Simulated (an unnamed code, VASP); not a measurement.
# RbNbF3: VASP beside the unnamed code, part 2 of 2

Aim: how closely do two programs agree when they are given the same cell, functional and k mesh? The cell is generated by rule, not measured, and may not be a known phase. The cell is taken from a series of runs on this material, whose earlier steps may have relaxed, scaled, displaced or heated it; both programs get it as it stands.

VASP 6.6.1 and the unnamed code.

So far: Set-up; the unnamed code: relaxation of cell and atoms, LDA.

**3. VASP: relaxation of cell and atoms, LDA**

Level of this step: VASP Kohn-Sham DFT of a periodic cell, LDA, VASP PAW LDA potentials, recommended; plane waves and PAW (Rb_sv, Nb_sv, F); invented cell (VASP).

The same cell, functional (in two slightly different forms), mesh and smearing now go to VASP, with its own data sets.

Lines of VASP's logs that name or quote its potential files are left out.

File INCAR:

```
ALGO = Normal ; EDIFF = 1E-6
EDIFFG = -0.01 ; ENCUT = 600
GGA = CA ; IBRION = 2
ISIF = 3 ; ISMEAR = -1
LASPH = T ; LCHARG = F
LREAL = F ; LWAVE = F
NELM = 100 ; NSW = 100
PREC = Accurate ; SIGMA = 0.02
```

File POSCAR:

```
RbNbF3
1.0
    4.4154000000      0.0000000000      0.0000000000
    0.0000000000      4.4154000000      0.0000000000
    0.0000000000      0.0000000000      4.4154000000
Rb Nb F
1 1 3
Direct
    0.0000000000      0.0000000000      0.0000000000
    0.5000000000      0.5000000000      0.5000000000
    0.5000000000      0.5000000000      0.0000000000
    0.5000000000      0.0000000000      0.5000000000
    0.0000000000      0.5000000000      0.5000000000
```

File KPOINTS:

```
k-points
0
Gamma
  6 6 6
```

Potentials, in the order of the species: Rb_sv, Nb_sv and F (LDA family, release 64).

On the command line:

```
$ mpirun -np 1 vasp_std > vasp.out
```

Numbers of over 12 decimals in the logs are rounded to 6 here.

What it wrote:

```text
[banner, memory and clock lines left out]
POSCAR found type information on POSCAR RbNbF
 POSCAR found :  3 types and       5 ions
 LDA part: xc-table for (Slater(with rela. corr.)+CA(PZ))
 , standard interpolation
 POSCAR, INCAR and KPOINTS ok, starting setup
 FFT: planning ... GRIDC
 FFT: planning ... GRID_SOFT
 FFT: planning ... GRID
 WAVECAR not read
 entering main loop
N       E                     dE             d eps       ncg     rms          rms(c)
DAV:   1     0.480285302470E+03    0.48029E+03   -0.25820E+04  1000   0.187E+03
DAV:   2     0.156083781304E+01   -0.47872E+03   -0.47367E+03  1453   0.593E+02
DAV:   3    -0.304422265154E+02   -0.32003E+02   -0.31647E+02  1538   0.134E+02
DAV:   4    -0.320097568803E+02   -0.15675E+01   -0.15286E+01  1744   0.245E+01
DAV:   5    -0.320678809871E+02   -0.58124E-01   -0.55258E-01  1408   0.322E+00    0.944E+00
DAV:   6    -0.299075028159E+02    0.21604E+01   -0.14156E+01  1526   0.285E+01    0.452E+00
DAV:   7    -0.298220855480E+02    0.85417E-01   -0.90869E-01  1450   0.771E+00    0.223E+00
DAV:   8    -0.297746839830E+02    0.47402E-01   -0.10682E-01  1464   0.275E+00    0.414E-01
DAV:   9    -0.297735412973E+02    0.11427E-02   -0.13962E-02  1747   0.706E-01    0.169E-01
DAV:  10    -0.297734989467E+02    0.42351E-04   -0.11758E-03  1552   0.208E-01    0.368E-02
DAV:  11    -0.297735065028E+02   -0.75562E-05   -0.10432E-04  1627   0.606E-02    0.172E-02
DAV:  12    -0.297735091105E+02   -0.26077E-05   -0.12427E-05  1368   0.228E-02    0.676E-03
DAV:  13    -0.297735093181E+02   -0.20758E-06   -0.32722E-06  1181   0.828E-03
   1 F= -.29773509E+02 E0= -.29763828E+02  d E =-.297735E+02
       N       E                     dE             d eps       ncg     rms          rms(c)
DAV:   1    -0.399659158075E+02   -0.10192E+02   -0.24320E+02  1346   0.150E+02    0.255E+01
DAV:   2    -0.309158378357E+02    0.90501E+01   -0.41633E+01  1059   0.492E+01    0.592E+00
DAV:   3    -0.301561373048E+02    0.75970E+00   -0.34729E+00  1728   0.183E+01    0.328E+00
DAV:   4    -0.301031451593E+02    0.52992E-01   -0.42516E-01  1671   0.418E+00    0.199E+00
DAV:   5    -0.301236298668E+02   -0.20485E-01   -0.97220E-02  1835   0.163E+00    0.843E-01
DAV:   6    -0.301303024940E+02   -0.66726E-02   -0.13458E-02  1964   0.977E-01    0.545E-01
DAV:   7    -0.301340852979E+02   -0.37828E-02   -0.56839E-03  1760   0.573E-01    0.863E-02
DAV:   8    -0.301340674408E+02    0.17857E-04   -0.78428E-04  1594   0.214E-01    0.358E-02
DAV:   9    -0.301340792174E+02   -0.11777E-04   -0.10623E-04  1562   0.724E-02    0.916E-03
DAV:  10    -0.301340781809E+02    0.10365E-05   -0.13139E-05  1573   0.303E-02    0.220E-03
DAV:  11    -0.301340781989E+02   -0.18031E-07   -0.60429E-07   860   0.648E-03
   2 F= -.30134078E+02 E0= -.30125361E+02  d E =-.360569E+00
       N       E                     dE             d eps       ncg     rms          rms(c)
DAV:   1    -0.302174575857E+02   -0.83379E-01   -0.19798E+00  1377   0.139E+01    0.210E+00
DAV:   2    -0.301455357098E+02    0.71922E-01   -0.31490E-01  1235   0.445E+00    0.538E-01
DAV:   3    -0.301392251649E+02    0.63105E-02   -0.17412E-02  1657   0.125E+00    0.214E-01
DAV:   4    -0.301384371308E+02    0.78803E-03   -0.54586E-03  1723   0.454E-01    0.109E-01
DAV:   5    -0.301386066175E+02   -0.16949E-03   -0.38640E-04  1518   0.141E-01    0.512E-02
DAV:   6    -0.301386727167E+02   -0.66099E-04   -0.25085E-04  1860   0.111E-01    0.345E-02
DAV:   7    -0.301386893382E+02   -0.16621E-04   -0.40203E-05  1562   0.496E-02    0.624E-03
DAV:   8    -0.301386892822E+02    0.55992E-07   -0.36209E-06  1265   0.134E-02
   3 F= -.30138689E+02 E0= -.30129941E+02  d E =-.365180E+00
[... lines that VASP prints between these steps are left out, but for these:]
 reached required accuracy - stopping structural energy minimisation
```

Parts of OUTCAR (step 3):

```text
 ion  position               nearest neighbor table
   1  0.000  0.000  0.000-   3 3.12   4 3.12   5 3.12   4 3.12   5 3.12   3 3.12   5 3.12   5 3.12
                             3 3.12   4 3.12   4 3.12   3 3.12   2 3.82   2 3.82   2 3.82   2 3.82
   2  0.500  0.500  0.500-   3 2.21   4 2.21   5 2.21   3 2.21   4 2.21   5 2.21   1 3.82   1 3.82
                             1 3.82   1 3.82   1 3.82   1 3.82   1 3.82   1 3.82
   3  0.500  0.500  0.000-   2 2.21   2 2.21   1 3.12   1 3.12   1 3.12   1 3.12
   4  0.500  0.000  0.500-   2 2.21   2 2.21   1 3.12   1 3.12   1 3.12   1 3.12
   5  0.000  0.500  0.500-   2 2.21   2 2.21   1 3.12   1 3.12   1 3.12   1 3.12

----------------------------------------------------------------------------------------

  volume of cell :      86.0816

  direct lattice vectors                    reciprocal lattice vectors
     4.415400000  0.000000000  0.000000000     0.226480047  0.000000000  0.000000000
     0.000000000  4.415400000  0.000000000     0.000000000  0.226480047  0.000000000
     0.000000000  0.000000000  4.415400000     0.000000000  0.000000000  0.226480047

 Following reciprocal coordinates:
            Coordinates               Weight
  0.000000  0.000000  0.000000      1.000000
  0.166667  0.000000  0.000000      6.000000
  0.333333  0.000000  0.000000      6.000000
  0.500000  0.000000  0.000000      3.000000
  0.166667  0.166667  0.000000     12.000000
  0.333333  0.166667  0.000000     24.000000
  0.500000  0.166667  0.000000     12.000000
  0.333333  0.333333  0.000000     12.000000
  0.500000  0.333333  0.000000     12.000000
  0.500000  0.500000  0.000000      3.000000
  0.166667  0.166667  0.166667      8.000000
  0.333333  0.166667  0.166667     24.000000
  0.500000  0.166667  0.166667     12.000000
  0.333333  0.333333  0.166667     24.000000
[...]
23       6.6343      0.63663
     24       8.2420      0.00000
     25       8.6740      0.00000

 k-point    13 :       0.5000    0.1667    0.1667
  band No.  band energies     occupation
      1     -49.1972      2.00000
      2     -25.9501      2.00000
      3     -25.7117      2.00000
      4     -25.7103      2.00000
      5     -22.4726      2.00000
      6     -20.1718      2.00000
      7     -20.0606      2.00000
      8     -19.5579      2.00000
      9      -6.8733      2.00000
     10      -6.8144      2.00000
     11      -6.6764      2.00000
     12      -3.8645      2.00000
     13      -2.7295      2.00000
     14      -2.7144      2.00000
     15      -2.6823      2.00000
     16      -2.2965      2.00000
     17      -2.0244      2.00000
     18      -1.6946      2.00000
     19      -1.5808      2.00000
     20      -1.5291      2.00000
     21       6.1643      2.00000
     22       6.8507      0.00002
     23       6.9588      0.00000
     24       8.7540      0.00000
     25       9.0615      0.00000

 k-point    14 :       0.3333    0.3333    0.1667
  band No.  band energies     occupation
      1     -49.1966      2.00000
      2     -25.8731      2.00000
      3     -25.8707      2.00000
      4     -25.7101      2.00000
      5     -22.4701      2.00000
      6     -20.1159      2.00000
      7     -19.7555      2.00000
      8     -19.7338      2.00000
      9      -6.9375      2.00000
     10      -6.8937      2.00000
     11      -6.6927      2.00000
     12      -3.5133      2.00000
     13      -3.4667      2.00000
     14      -2.8598      2.00000
     15      -2.6420      2.00000
     16      -2.2605      2.00000
     17      -2.2399      2.00000
     18      -1.6150      2.00000
     19      -1.5356      2.00000
     20      -1.3346      2.00000
     21       6.5813      1.73720
     22       6.6385      0.54850
     23       7.0551      0.00000
     24       8.6633      0.00000
     25       9.2826      0.00000

 k-point    15 :       0.5000    0.3333    0.1667
  band No.  band energies     occupation
      1     -49.1960      2.00000
      2     -25.9465      2.00000
      3     -25.8703      2.00000
      4     -25.7091      2.00000
      5     -22.4622      2.00000
      6     -20.1147      2.00000
      7     -19.7485      2.00000
      8     -19.5656      2.00000
      9      -6.9592      2.00000
     10      -6.9409      2.00000
     11      -6.7177      2.00000
     12      -3.8748      2.00000
     13      -3.4885      2.00000
     14      -2.9445      2.00000
     15      -2.6527      2.00000
     16      -2.3343      2.00000
     17      -2.2341      2.00000
     18      -1.5859      2.00000
     19      -1.5448      2.00000
     20      -1.2739      2.00000
     21       6.6030      1.38076
     22       6.8528      0.00002
     23       7.3027      0.00000
     24       8.7246      0.00000
     25       9.9171      0.00000

------------------------ aborting loop because EDIFF is reached ----------------------------------------

  FORCE on cell =-STRESS in cart. coord.  units (eV):
  Direction    XX          YY          ZZ          XY          YZ          ZX
  --------------------------------------------------------------------------------------
  augment    77.85891    77.85891    77.85891     0.00000     0.00000     0.00000
  -------------------------------------------------------------------------------------
  Total        0.0262671      0.0262671      0.0262671     -0.0000000     -0.0000000      0.0000000
  in kB        0.5600139      0.5600139      0.5600139     -0.0000000     -0.0000000      0.0000000
  external PRESSURE =       0.5600139 kB  Pullay stress =       0.0000000 kB

 VOLUME and BASIS-vectors are now :
 -----------------------------------------------------------------------------
  energy-cutoff  :      600.00
  volume of cell :       75.15
      direct lattice vectors                 reciprocal lattice vectors
     4.219954091  0.000000000  0.000000000     0.236969403 -0.000000000  0.000000000
     0.000000000  4.219954091  0.000000000    -0.000000000  0.236969403  0.000000000
    -0.000000000 -0.000000000  4.219954091    -0.000000000 -0.000000000  0.236969403

 POSITION                                       TOTAL-FORCE (eV/Angst)
 -----------------------------------------------------------------------------------
      0.00000      0.00000      0.00000        -0.000000      0.000000      0.000000
      2.10998      2.10998      2.10998         0.000000     -0.000000      0.000000
      2.10998      2.10998      0.00000        -0.000000      0.000000      0.000000
      2.10998     -0.00000      2.10998        -0.000000     -0.000000      0.000000
      0.00000      2.10998      2.10998         0.000000     -0.000000      0.000000
 -----------------------------------------------------------------------------------
    total drift:                                0.000000      0.000000      0.000000

  FREE ENERGIE OF THE ION-ELECTRON SYSTEM (eV)
  ---------------------------------------------------
  free  energy   TOTEN  =       -30.1386892822 eV

  energy  without entropy=      -30.1211921314  energy(sigma->0) =      -30.12994071

 reached required accuracy - stopping structural energy minimisation

[... 5 further parts left out ...]
```

**4. Comparison**

Known differences besides the potentials themselves: the two LDA forms differ slightly; the cutoff is 420 eV in the unnamed code and 600 eV in VASP; VASP's log shows a relativistic correction to its local exchange, the unnamed code's none; the unnamed code adds a Pulay correction to the stress that steers its cell, VASP none. Total energies have different zeros and are not compared.

The two programs side by side:

| quantity | unnamed code | VASP | difference |
| --- | --- | --- | --- |
| volume (Å³) | 75.32 | 75.15 | +0.22 % |
| edge a after relaxation, in the typed setting (Å) | 4.223 | 4.220 | +0.07 % |

**5. Results**

| Quantity | Value |
| --- | --- |
| difference in volume (relaxation of cell and atoms, LDA) | 0.22 % |

In words: The difference in volume is 0.22 % (relaxation of cell and atoms, LDA), within the 1.2 % picked in this series as the mark of a large difference, as far as the stopping tolerances let one tell. How closely two codes agree says nothing of how well the functional describes the real material.

[Lines on the potential files, build, host, timing and source positions are cut from VASP's logs without a mark.]

[Logs are printed without paths, hosts, clocks, repeated set-up lines and the standing remarks that a program may print on its own settings, such as how far it seeks lower states.]

[Hosts, paths, dates, database ids (printed as entryN), source tags and the programs' standing remarks are cut or masked in the printed files.]

[VASP runs that did not converge can be left out without a line of their own.]
